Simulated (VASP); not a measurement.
VASP runs on CoGa (CsCl type) share one base input (PBE GGA, plane waves, VASP's PBE PAW potentials (set 64)) and change the settings named in each case.

File KPOINTS:
```
Automatic mesh
0
Gamma
11 12 11
0 0 0
```

INCAR:
```
SYSTEM = CoGa
PREC = Accurate
ENCUT = 400
EDIFF = 1E-6
NELM = 100
ALGO = Normal
LREAL = .FALSE.
LASPH = .TRUE.
ISMEAR = 1
SIGMA = 0.1
GGA = PE
LMAXMIX = 4
LWAVE = .FALSE.
LCHARG = .FALSE.
ISIF = 2
```

### POSCAR
```
CoGa
1.0
  2.9003230000   0.0000000000   0.0000000000
  0.0000000000   2.8067550000   0.0000000000
  0.0000000000   0.0000000000   2.9057460000
Ga Co
1 1
direct
  0.5000000000   0.5000000000   0.5000000000
  0.0155090000   0.0000000000   0.0000000000
```

POTCAR, in this order: Ga_d Co (PBE.64 set). Program: vasp_std.

| change | E(σ→0) (eV/atom) | pressure (GPa) | largest force (eV/Å) | −TS (eV) |
|---|---|---|---|---|
| base run | -5.2313 | 1.88 | 0.294 | -0.0011 |
| LDAU = .TRUE., LDAUJ = 0 0, LDAUL = -1 2, LDAUTYPE = 2, LDAUU = 0 1.0 | -4.7814 | 0.39 | 0.284 | -0.0010 |
| LDAU = .TRUE., LDAUJ = 0 0, LDAUL = -1 2, LDAUTYPE = 2, LDAUU = 0 2.0 | -4.3383 | -1.16 | 0.274 | -0.0009 |
| LDAU = .TRUE., LDAUJ = 0 0, LDAUL = -1 2, LDAUTYPE = 2, LDAUU = 0 3.0 | -3.9030 | -2.60 | 0.263 | -0.0004 |
| LDAU = .TRUE., LDAUJ = 0 0, LDAUL = -1 2, LDAUTYPE = 2, LDAUU = 0 4.0 | -3.4769 | -3.88 | 0.252 | 0.0005 |
| LDAU = .TRUE., LDAUJ = 0 0, LDAUL = -1 2, LDAUTYPE = 2, LDAUU = 0 5.0 | -3.0605 | -5.21 | 0.242 | 0.0009 |
| LDAU = .TRUE., LDAUJ = 0 0, LDAUL = -1 2, LDAUTYPE = 2, LDAUU = 0 6.0 | -2.6534 | -6.65 | 0.232 | 0.0008 |
| LDAU = .TRUE., LDAUJ = 0 0, LDAUL = -1 2, LDAUTYPE = 2, LDAUU = 0 8.0 | -1.8692 | -9.04 | 0.211 | 0.0004 |
| LDAU = .TRUE., LDAUJ = 0 0, LDAUL = -1 2, LDAUTYPE = 2, LDAUU = 0 5.0, LMAXMIX = 2 | -3.0605 | -5.25 | 0.242 | 0.0009 |
 Energies of different potentials or functionals have different zeros.

Left out are runs that ran out of time, are held back, or changed the cell or the kind of run, fixed moments of cells without a moment, rows past the twelfth, gaps on odd meshes, pressures of charged cells and columns that move by less than the noise.

The compound is CoGa in the CsCl type structure. The cell was not relaxed at this level, it is distorted from the ideal structure. The run is not spin-polarised, so no magnetic state was tried.
